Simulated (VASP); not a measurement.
Calculation: PBE GGA, VASP's PBE PAW potentials (set 64) (plane waves; VASP).

Input for VASP

**INCAR**
```
SYSTEM = Ga35ZnN36
PREC = Normal; ENCUT = 400; LREAL = Auto
LASPH = T; ISYM = 0; NELECT = 300.0
EDIFF = 1E-5; NELM = 100; NELMIN = 4
ALGO = Fast; LMAXMIX = 4
ISMEAR = 0; SIGMA = 0.05
GGA = PE
IBRION = 2; NSW = 60; ISIF = 2
EDIFFG = -0.03
LWAVE = F; LCHARG = F
```

POSCAR:
```
Ga35ZnN36
1.0
  4.8683178924  -8.4321738171   0.0000000000
  4.8683178924   8.4321738171   0.0000000000
  0.0000000000   0.0000000000  10.5562839808
Ga N Zn
35 36 1
Direct
  0.2222220000   0.1111110000   0.2500000000
  0.1111110000   0.2222220000   0.0000000000
  0.2222220000   0.1111110000   0.7500000000
  0.1075820000   0.2211740000   0.4992540000
  0.2161800000   0.4414330000   0.2457970000
  0.1111110000   0.5555560000   0.0000000000
  0.2260990000   0.4435850000   0.7485860000
  0.1102450000   0.5540330000   0.5045960000
  0.2222220000   0.7777780000   0.2500000000
  0.1111110000   0.8888890000   0.0000000000
  0.2222220000   0.7777780000   0.7500000000
  0.1111110000   0.8888890000   0.5000000000
  0.5555560000   0.1111110000   0.2500000000
  0.4444440000   0.2222220000   0.0000000000
  0.5555560000   0.1111110000   0.7500000000
  0.4461440000   0.2185300000   0.4976840000
  0.5575120000   0.4476160000   0.2539430000
  0.4444440000   0.5555560000   0.0000000000
  0.5498240000   0.4400290000   0.7534860000
  0.5602940000   0.7819460000   0.2489580000
  0.4444440000   0.8888890000   0.0000000000
  0.5493940000   0.7740510000   0.7528080000
  0.4446970000   0.8860930000   0.4977150000
  0.8888890000   0.1111110000   0.2500000000
  0.7777780000   0.2222220000   0.0000000000
  0.8888890000   0.1111110000   0.7500000000
  0.7777780000   0.2222220000   0.5000000000
  0.8888890000   0.4444440000   0.2500000000
  0.7777780000   0.5555560000   0.0000000000
  0.8888890000   0.4444440000   0.7500000000
  0.7758290000   0.5530480000   0.4974090000
  0.8888890000   0.7777780000   0.2500000000
  0.7777780000   0.8888890000   0.0000000000
  0.8888890000   0.7777780000   0.7500000000
  0.7772860000   0.8904000000   0.5000870000
  0.2222220000   0.1111110000   0.4385000000
  0.1111110000   0.2222220000   0.1885000000
  0.2222220000   0.1111110000   0.9385000000
  0.1111110000   0.2222220000   0.6885000000
  0.2230530000   0.4445900000   0.4340300000
  0.1111110000   0.5555560000   0.1885000000
  0.2222220000   0.4444440000   0.9385000000
  0.1111110000   0.5555560000   0.6885000000
  0.2222220000   0.7777780000   0.4385000000
  0.1111110000   0.8888890000   0.1885000000
  0.2222220000   0.7777780000   0.9385000000
  0.1111110000   0.8888890000   0.6885000000
  0.5555560000   0.1111110000   0.4385000000
  0.4444440000   0.2222220000   0.1885000000
  0.5555560000   0.1111110000   0.9385000000
  0.4444440000   0.2222220000   0.6885000000
  0.5519610000   0.4441200000   0.4357410000
  0.4444440000   0.5555560000   0.1885000000
  0.5555560000   0.4444440000   0.9385000000
  0.4470490000   0.5578830000   0.6904340000
  0.5553230000   0.7724720000   0.4391340000
  0.4444440000   0.8888890000   0.1885000000
  0.5555560000   0.7777780000   0.9385000000
  0.4444440000   0.8888890000   0.6885000000
  0.8888890000   0.1111110000   0.4385000000
  0.7777780000   0.2222220000   0.1885000000
  0.8888890000   0.1111110000   0.9385000000
  0.7777780000   0.2222220000   0.6885000000
  0.8888890000   0.4444440000   0.4385000000
  0.7777780000   0.5555560000   0.1885000000
  0.8888890000   0.4444440000   0.9385000000
  0.7777780000   0.5555560000   0.6885000000
  0.8888890000   0.7777780000   0.4385000000
  0.7777780000   0.8888890000   0.1885000000
  0.8888890000   0.7777780000   0.9385000000
  0.7777780000   0.8888890000   0.6885000000
  0.4397140000   0.5552520000   0.4992920000
```

**KPOINTS**
```
Automatic mesh
0
Gamma
1 1 1
0 0 0
```

POTCAR, in this order: Ga N Zn (PBE.64 set). Program: vasp_gam.

The run wrote:

OUTCAR:
```
 ion  position               nearest neighbor table
   1  0.222  0.111  0.250-  37 1.98  49 1.98  45 1.98  36 1.99  16 3.23   2 3.24  14 3.24  10 3.24
                            12 3.24   4 3.24   9 3.25  24 3.25  32 3.25  13 3.25   5 3.25  17 3.27
   2  0.111  0.222  0.000-  38 1.98  42 1.98  62 1.98  37 1.99   5 3.19   3 3.24   1 3.24  24 3.24
                            26 3.24   7 3.24  14 3.25  25 3.25  10 3.25  33 3.25  18 3.25   6 3.25
   3  0.222  0.111  0.750-  39 1.98  51 1.98  47 1.98  38 1.99  19 3.20   7 3.22   2 3.24  14 3.24
                            10 3.24  12 3.24  11 3.25  26 3.25  34 3.25  15 3.25   4 3.26  16 3.27
   4  0.108  0.221  0.499-  60 1.95  39 2.00  36 2.00  40 2.01  24 3.21  27 3.22  35 3.22  26 3.23
                             8 3.23   7 3.23   1 3.24  12 3.25   3 3.26   5 3.26  16 3.31
   5  0.216  0.441  0.246-  41 1.95  37 1.95  40 1.99  53 2.02   6 3.19   2 3.19  28 3.20  24 3.20
                            18 3.23   9 3.25   1 3.25   4 3.26  17 3.29   8 3.30  20 3.33
   6  0.111  0.556  0.000-  46 1.98  66 1.98  42 1.98  41 1.99   5 3.19   9 3.24  11 3.24  28 3.24
                            30 3.24  10 3.25  18 3.25  29 3.25  21 3.25  25 3.25   2 3.25   7 3.27
   7  0.226  0.444  0.749-  55 1.96  39 1.97  42 2.01  43 2.02  19 3.17  22 3.18  72 3.19   8 3.21
                             3 3.22  18 3.23   4 3.23   2 3.24  26 3.26   6 3.27  11 3.27  30 3.29
   8  0.110  0.554  0.505-  43 1.94  64 1.99  44 2.01  40 2.02  30 3.19  72 3.20  11 3.20   7 3.21
                             4 3.23  27 3.23  23 3.25  31 3.25  12 3.26  28 3.27   9 3.28   5 3.30
   9  0.222  0.778  0.250-  45 1.98  41 1.98  57 1.98  44 1.99  23 3.22  12 3.24  10 3.24  21 3.24
                             6 3.24   1 3.25  32 3.25  28 3.25  13 3.25   5 3.25  20 3.27   8 3.28
  10  0.111  0.889  0.000-  46 1.98  38 1.98  70 1.98  45 1.99   9 3.24  11 3.24   1 3.24   3 3.24
                            32 3.24  34 3.24   6 3.25  21 3.25  33 3.25   2 3.25  29 3.25  14 3.25
  11  0.222  0.778  0.750-  47 1.98  43 1.98  59 1.98  46 1.99  22 3.20   8 3.20  12 3.24  10 3.24
                            21 3.24   6 3.24   3 3.25  34 3.25  30 3.25  15 3.25  23 3.26   7 3.27
  12  0.111  0.889  0.500-  44 1.98  36 1.98  68 1.98  47 1.99  16 3.24  11 3.24   9 3.24   3 3.24
                             1 3.24  32 3.24  34 3.24   4 3.25   8 3.26  35 3.26  23 3.26  31 3.27
  13  0.556  0.111  0.250-  61 1.98  57 1.98  49 1.98  48 1.99  16 3.19  20 3.23  23 3.23  25 3.24
                            27 3.24  21 3.24  14 3.24  24 3.25  28 3.25   9 3.25   1 3.25  17 3.27
  14  0.444  0.222  0.000-  38 1.98  54 1.98  50 1.98  49 1.99  19 3.19   3 3.24   1 3.24  15 3.24
                            13 3.24   2 3.25  21 3.25  10 3.25  18 3.25  25 3.25  29 3.25  17 3.29
  15  0.556  0.111  0.750-  63 1.98  59 1.98  51 1.98  50 1.99  16 3.23  19 3.23  25 3.24  27 3.24
                            21 3.24  14 3.24  26 3.25  30 3.25  11 3.25   3 3.25  22 3.25  23 3.27
  16  0.446  0.219  0.498-  48 1.93  36 1.99  52 2.01  51 2.01  13 3.19  27 3.21  17 3.22   1 3.23
                            23 3.23  15 3.23  31 3.23  12 3.24   3 3.27  19 3.28   4 3.31
  17  0.558  0.448  0.254-  52 1.92  65 1.98  53 1.99  49 2.02  31 3.16  16 3.22  32 3.22  20 3.24
                            28 3.24  29 3.26  18 3.26  13 3.27   1 3.27  14 3.29   5 3.29
  18  0.444  0.556  0.000-  42 1.98  58 1.98  54 1.98  53 1.99  22 3.19  19 3.20   7 3.23   5 3.23
                            21 3.25   6 3.25   2 3.25  33 3.25  29 3.25  14 3.25  20 3.25  17 3.26
  19  0.550  0.440  0.753-  54 1.95  51 1.96  55 1.98  67 2.04   7 3.17  14 3.19   3 3.20  18 3.20
                            15 3.23  29 3.24  22 3.25  30 3.28  16 3.28  34 3.30  31 3.31
  20  0.560  0.782  0.249-  69 1.94  57 1.98  56 2.01  53 2.01  24 3.20  33 3.20  23 3.21  32 3.22
...
```

File OSZICAR:
```
...
RMM:   2    -0.417782874871E+03   -0.61406E-04   -0.82783E-04   374   0.681E-02    0.274E-02
RMM:   3    -0.417782881017E+03   -0.61456E-05   -0.14671E-04   371   0.275E-02    0.164E-02
RMM:   4    -0.417782878113E+03    0.29040E-05   -0.27379E-05   248   0.132E-02
   5 F= -.41778288E+03 E0= -.41778288E+03  d E =-.480707E-01
       N       E                     dE             d eps       ncg     rms          rms(c)
DAV:   1    -0.417790266495E+03   -0.73855E-02   -0.26515E+00   380   0.405E+00    0.292E-01
RMM:   2    -0.417793562758E+03   -0.32963E-02   -0.42782E-02   374   0.474E-01    0.176E-01
RMM:   3    -0.417793906445E+03   -0.34369E-03   -0.72013E-03   402   0.191E-01    0.106E-01
RMM:   4    -0.417793736675E+03    0.16977E-03   -0.12900E-03   377   0.871E-02    0.420E-02
RMM:   5    -0.417793740044E+03   -0.33681E-05   -0.43091E-04   404   0.529E-02    0.235E-02
RMM:   6    -0.417793746735E+03   -0.66912E-05   -0.10720E-04   356   0.226E-02    0.127E-02
RMM:   7    -0.417793747009E+03   -0.27457E-06   -0.49617E-05   302   0.166E-02
   6 F= -.41779375E+03 E0= -.41779375E+03  d E =-.108689E-01
       N       E                     dE             d eps       ncg     rms          rms(c)
DAV:   1    -0.417793999965E+03   -0.25323E-03   -0.17321E-01   428   0.103E+00    0.744E-02
RMM:   2    -0.417794219323E+03   -0.21936E-03   -0.27693E-03   374   0.118E-01    0.454E-02
RMM:   3    -0.417794247433E+03   -0.28110E-04   -0.48129E-04   405   0.475E-02    0.266E-02
RMM:   4    -0.417794236900E+03    0.10533E-04   -0.76699E-05   363   0.204E-02    0.117E-02
RMM:   5    -0.417794236979E+03   -0.78537E-07   -0.25649E-05   237   0.125E-02
   7 F= -.41779424E+03 E0= -.41779424E+03  d E =-.113589E-01
       N       E                     dE             d eps       ncg     rms          rms(c)
DAV:   1    -0.417796345947E+03   -0.21090E-02   -0.98818E-01   380   0.250E+00    0.168E-01
RMM:   2    -0.417797502188E+03   -0.11562E-02   -0.15463E-02   374   0.280E-01    0.774E-02
RMM:   3    -0.417797624541E+03   -0.12235E-03   -0.26724E-03   409   0.110E-01    0.559E-02
RMM:   4    -0.417797563323E+03    0.61217E-04   -0.45855E-04   379   0.480E-02    0.177E-02
RMM:   5    -0.417797569063E+03   -0.57397E-05   -0.12365E-04   396   0.245E-02    0.954E-03
RMM:   6    -0.417797569180E+03   -0.11699E-06   -0.29551E-05   252   0.128E-02
   8 F= -.41779757E+03 E0= -.41779757E+03  d E =-.333220E-02
       N       E                     dE             d eps       ncg     rms          rms(c)
DAV:   1    -0.417797577390E+03   -0.83273E-05   -0.65433E-03   428   0.204E-01    0.144E-02
RMM:   2    -0.417797586035E+03   -0.86441E-05   -0.10759E-04   368   0.234E-02    0.717E-03
RMM:   3    -0.417797586877E+03   -0.84258E-06   -0.17754E-05   237   0.942E-03    0.473E-03
RMM:   4    -0.417797586744E+03    0.13337E-06   -0.42867E-06   222   0.489E-03
   9 F= -.41779759E+03 E0= -.41779759E+03  d E =-.334976E-02
       N       E                     dE             d eps       ncg     rms          rms(c)
DAV:   1    -0.417798463211E+03   -0.87633E-03   -0.44309E-01   380   0.163E+00    0.108E-01
RMM:   2    -0.417798939171E+03   -0.47596E-03   -0.61095E-03   374   0.180E-01    0.627E-02
RMM:   3    -0.417799002064E+03   -0.62893E-04   -0.11053E-03   411   0.721E-02    0.382E-02
RMM:   4    -0.417798979214E+03    0.22850E-04   -0.16549E-04   381   0.304E-02    0.164E-02
RMM:   5    -0.417798978259E+03    0.95486E-06   -0.53184E-05   310   0.186E-02
  10 F= -.41779898E+03 E0= -.41779898E+03  d E =-.139152E-02
       N       E                     dE             d eps       ncg     rms          rms(c)
DAV:   1    -0.417798978914E+03    0.29958E-06   -0.16321E-02   436   0.314E-01    0.226E-02
RMM:   2    -0.417798999285E+03   -0.20371E-04   -0.25140E-04   374   0.363E-02    0.137E-02
RMM:   3    -0.417799002905E+03   -0.36199E-05   -0.47355E-05   281   0.148E-02    0.833E-03
RMM:   4    -0.417799002243E+03    0.66203E-06   -0.70559E-06   224   0.667E-03
  11 F= -.41779900E+03 E0= -.41779900E+03  d E =-.141550E-02
       N       E                     dE             d eps       ncg     rms          rms(c)
DAV:   1    -0.417799442350E+03   -0.43945E-03   -0.23728E-01   380   0.122E+00    0.824E-02
RMM:   2    -0.417799710383E+03   -0.26803E-03   -0.35214E-03   374   0.135E-01    0.413E-02
RMM:   3    -0.417799742505E+03   -0.32123E-04   -0.62728E-04   414   0.529E-02    0.278E-02
RMM:   4    -0.417799728278E+03    0.14227E-04   -0.96589E-05   376   0.229E-02    0.968E-03
RMM:   5    -0.417799728439E+03   -0.16143E-06   -0.25392E-05   241   0.128E-02
  12 F= -.41779973E+03 E0= -.41779973E+03  d E =-.726197E-03
       N       E                     dE             d eps       ncg     rms          rms(c)
DAV:   1    -0.417799728658E+03   -0.38039E-06   -0.84056E-06   284   0.133E-02    0.340E-03
RMM:   2    -0.417799728795E+03   -0.13640E-06   -0.41484E-06   218   0.587E-03    0.270E-03
RMM:   3    -0.417799728892E+03   -0.97680E-07   -0.13161E-06   159   0.358E-03    0.143E-03
RMM:   4    -0.417799728900E+03   -0.78908E-08   -0.46700E-07   125   0.221E-03
  13 F= -.41779973E+03 E0= -.41779973E+03  d E =-.726657E-03
       N       E                     dE             d eps       ncg     rms          rms(c)
DAV:   1    -0.417799875689E+03   -0.14680E-03   -0.12824E-01   380   0.903E-01    0.613E-02
RMM:   2    -0.417800028252E+03   -0.15256E-03   -0.19767E-03   374   0.101E-01    0.280E-02
RMM:   3    -0.417800048526E+03   -0.20274E-04   -0.35573E-04   413   0.397E-02    0.204E-02
RMM:   4    -0.417800040542E+03    0.79838E-05   -0.55443E-05   328   0.170E-02
  14 F= -.41780004E+03 E0= -.41780004E+03  d E =-.311642E-03
       N       E                     dE             d eps       ncg     rms          rms(c)
DAV:   1    -0.417800044554E+03    0.39722E-05   -0.92081E-04   444   0.775E-02    0.604E-03
RMM:   2    -0.417800045283E+03   -0.72958E-06   -0.14810E-05   217   0.900E-03    0.251E-03
RMM:   3    -0.417800045269E+03    0.14305E-07   -0.17754E-06   203   0.369E-03    0.137E-03
RMM:   4    -0.417800045232E+03    0.37307E-07   -0.30434E-07   109   0.191E-03
  15 F= -.41780005E+03 E0= -.41780005E+03  d E =-.316331E-03
       N       E                     dE             d eps       ncg     rms          rms(c)
DAV:   1    -0.417800078010E+03   -0.32741E-04   -0.78675E-02   380   0.708E-01    0.476E-02
RMM:   2    -0.417800176291E+03   -0.98281E-04   -0.12169E-03   374   0.790E-02    0.211E-02
RMM:   3    -0.417800188958E+03   -0.12667E-04   -0.21133E-04   404   0.310E-02    0.151E-02
RMM:   4    -0.417800184520E+03    0.44374E-05   -0.31166E-05   253   0.131E-02
  16 F= -.41780018E+03 E0= -.41780018E+03  d E =-.139289E-03
       N       E                     dE             d eps       ncg     rms          rms(c)
DAV:   1    -0.417800188300E+03    0.65805E-06   -0.23268E-03   412   0.123E-01    0.804E-03
RMM:   2    -0.417800191095E+03   -0.27953E-05   -0.35983E-05   264   0.139E-02    0.343E-03
RMM:   3    -0.417800191237E+03   -0.14184E-06   -0.44709E-06   215   0.564E-03    0.229E-03
RMM:   4    -0.417800191104E+03    0.13262E-06   -0.81531E-07   169   0.259E-03
  17 F= -.41780019E+03 E0= -.41780019E+03  d E =-.145872E-03
       N       E                     dE             d eps       ncg     rms          rms(c)
DAV:   1    -0.417800179484E+03    0.11753E-04   -0.41551E-02   380   0.515E-01    0.372E-02
RMM:   2    -0.417800236545E+03   -0.57061E-04   -0.71031E-04   374   0.604E-02    0.172E-02
RMM:   3    -0.417800243398E+03   -0.68534E-05   -0.12290E-04   351   0.234E-02    0.119E-02
RMM:   4    -0.417800240498E+03    0.29001E-05   -0.18256E-05   227   0.106E-02
  18 F= -.41780024E+03 E0= -.41780024E+03  d E =-.493943E-04
```

File OUTCAR:
```
------------------------ aborting loop because EDIFF is reached ----------------------------------------
  FORCE on cell =-STRESS in cart. coord.  units (eV):
  Direction    XX          YY          ZZ          XY          YZ          ZX
  --------------------------------------------------------------------------------------
  Total       27.9155879     28.2725487     22.2704223     -0.0455092     -0.0038822     -0.0336622
  in kB       51.6057174     52.2656076     41.1698698     -0.0841299     -0.0071768     -0.0622290
  external PRESSURE =      48.3470650 kB  Pullay stress =       0.0000000 kB
  volume of cell :      866.68
      direct lattice vectors                 reciprocal lattice vectors
     4.868317892 -8.432173817  0.000000000     0.102704879 -0.059296690  0.000000000
     4.868317892  8.432173817  0.000000000     0.102704879  0.059296690  0.000000000
     0.000000000  0.000000000 10.556283981     0.000000000  0.000000000  0.094730305
  FREE ENERGIE OF THE ION-ELECTRON SYSTEM (eV)
  ---------------------------------------------------
  free  energy   TOTEN  =      -417.8002404983 eV

  energy  without entropy=     -417.8002404983  energy(sigma->0) =     -417.80024050

 reached required accuracy - stopping structural energy minimisation
```
(Selected blocks of OUTCAR.)

### CONTCAR
```
Ga35ZnN36
   1.00000000000000
     4.8683178924000003   -8.4321738171000007    0.0000000000000000
     4.8683178924000003    8.4321738171000007    0.0000000000000000
     0.0000000000000000    0.0000000000000000   10.5562839808000000
  Ga              N               Zn
    35    36     1
Direct
     0.2221153418529365    0.1111668370725304    0.2503918263811417
     0.1108967442542753    0.2221058752216276    0.9998977646099212
     0.2220655352752861    0.1110246836604900    0.7493839364427577
     0.1116227524777641    0.2238561373218503    0.4994638273236366
     0.2220434431695269    0.4442866394508947    0.2514923734491781
     0.1108854566793147    0.5554093076755265    0.0000557707625319
     0.2235953445795235    0.4450199361236073    0.7498833489146284
     0.1115657939331138    0.5538743322177627    0.4993768047717760
     0.2221908210103244    0.7775757593699746    0.2505023273549652
     0.1110222033374756    0.8887057293722933    0.9997460091357862
     0.2221804601817511    0.7772220994781299    0.7492821427309245
     0.1108068841267554    0.8885179716910944    0.4995500138915525
     0.5551229470819976    0.1108020631622818    0.2507731390479774
     0.4444203414035313    0.2220762219518214    0.0000368301545482
     0.5551036931788738    0.1106504709118709    0.7495421913327265
     0.4452971776105975    0.2238028274306606    0.4994840680141992
     0.5551424301583876    0.4442241204500949    0.2517188290083950
     0.4442488654485472    0.5553819415810650    0.9996401068021048
     0.5541770389886387    0.4449314193534051    0.7499788534697426
     0.5554138537713482    0.7775929713789330    0.2515328923664215
     0.4444440415774351    0.8888766277563855    0.0001300079775078
     0.5544030706069409    0.7756687323195446    0.7499912594201829
     0.4454133277231641    0.8876188175270107    0.4994153183771796
     0.8889789285825035    0.1108380343364026    0.2507512120783598
     0.7777122467788062    0.2221685274004432    0.0001462718151283
     0.8887073501445628    0.1106277896655064    0.7493612958036598
     0.7775017012753219    0.2219476997276084    0.4994068085612547
     0.8888413789213805    0.4447242629235990    0.2507272138989399
     0.7776550544843478    0.5554275953250576    0.0002080691885906
     0.8885942150923947    0.4443780724156468    0.7494957106575439
     0.7751918478787453    0.5539180036791012    0.4994393515989626
     0.8885216659623943    0.7775919807099310    0.2504706258547548
     0.7777921482201400    0.8890023515776693    0.0000027181954334
     0.8882774449767370    0.7772081772949124    0.7493065415427680
     0.7753724297467961    0.8876000733129057    0.4994363088319956
     0.2218537569323188    0.1107139023553852    0.4385221067488854
     0.1107717770892106    0.2215788094550146    0.1877262124855129
     0.2220551928045768    0.1108325600886965    0.9378699062191895
     0.1107843623963956    0.2219198933374824    0.6884329652349052
     0.2158031006754101    0.4409593224777318    0.4365169589474115
     0.1107524691953661    0.5557822015723306    0.1878472617654511
     0.2211994140583224    0.4438855901268547    0.9389972155842661
     0.1105967825666752    0.5550651990984264    0.6883475826919281
     0.2219135998927529    0.7774265357055392    0.4386199834676474
     0.1109356723589434    0.8887401419661272    0.1882141341127644
     0.2221572618341774    0.7776774597922690    0.9378146429596765
     0.1108723703591028    0.8884985907241515    0.6881210010093486
     0.5547877842900711    0.1104631713663578    0.4388005757552531
     0.4439254160237796    0.2215166144786440    0.1878527018307034
     0.5556581932769328    0.1110507226412392    0.9380541748688630
     0.4442491437849961    0.2218498317820091    0.6884649007475050
     0.5580791630992157    0.4409926323848855    0.4366629892022968
     0.4442136697372672    0.5553659156572600    0.1877752935480237
     0.5557918702407509    0.4438772015598530    0.9391055595101049
     0.4440703945894550    0.5552240276433326    0.6947337445238434
     0.5583078463291412    0.7833771710332265    0.4364887535167867
     0.4439930705678928    0.8889162724864318    0.1879029804668636
     0.5558912662327148    0.7784988525956934    0.9390744672679856
     0.4443572907111810    0.8886251489277126    0.6883966636572900
     0.8887827608668704    0.1105128793570088    0.4388170603510456
     0.7776347452264859    0.2221222052072626    0.1885489620471565
     0.8886692864670168    0.1111229147040995    0.9379138070376983
     0.7775227279535745    0.2219189747738865    0.6881367885409065
     0.8887076423151263    0.4445325938745266    0.4388236478851379
     0.7779513564377464    0.5557577122564874    0.1879848469036585
     0.8886045136772431    0.4442006240654057    0.9380341650398683
     0.7772738182943278    0.5550876707255329    0.6884305585580013
     0.8886160306835981    0.7774274646584861    0.4385781516198174
     0.7781570442596908    0.8890180126425047    0.1878187610979570
     0.8888842328598943    0.7777244671913872    0.9378453958495694
     0.7774529330635523    0.8885428383888598    0.6883736549351320
     0.4440280583565697    0.5551807820502602    0.5012836542443049
```

At this cut-off the stress carries a Pulay error, which pulls relaxed volumes low. The cell is charged, with a uniform compensating background, and no charge correction is applied: the total energy and the pressure depend on the arbitrary zero of the average potential, so the large pressure printed is no measure of real strain around the defect. The supercell is sampled at Γ alone, which is coarse: total energies, pressure and levels can be off, energies of defects by several tenths of an eV.

The cell is a supercell with a defect, built from GaN (wurtzite): Zn_Ga, charge -3. Zn on a Ga site is a single acceptor, full at charge -1. The other two added electrons sit in the host's lowest conduction band, so this is not a bound charge state of the defect. The run is not spin-polarised, so no state with unpaired spins was tried.
